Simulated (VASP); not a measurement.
Here is the system:

```
MnSb
1.0
    0.00000     3.10033     3.10033
    3.10033     0.00000     3.10033
    3.10033     3.10033     0.00000
Sb Mn
1 1
Cartesian
  1.55017   1.55017   1.55017
  0.00000   0.00000   0.00000
```
Starting moments (μB, in the order of the record's atoms Sb Mn): 0.0 4.0.

All values below come from PBE GGA + U (Dudarev), VASP's PBE PAW potentials (set 64) (plane waves; VASP). Numerical set-up: 400 eV cut-off, 9×9×9 Γ-centred mesh, first-order Methfessel-Paxton smearing of 0.10 eV, potentials Sb Mn_pv, U − J: Mn 6.00 eV.

The moments were started parallel, and other spin orders were not tried in this run.

Question: Give the stress tensor in GPa (positive for a compressed cell).

Answer: 
```
5.05  0.00  0.00
0.00  5.05  0.00
0.00  0.00  5.05
```
The pressure is its mean diagonal, 5.05 GPa.

The structure was generated: MnSb was put into the zincblende type (F-43m), which need not be its known phase. The cell was not relaxed at this level. The run is one of a series of settings (LDAU = .TRUE., LDAUJ = 0 0, LDAUL = -1 2, LDAUTYPE = 2, LDAUU = 0 6.0 against the base run), some of them coarse on purpose.
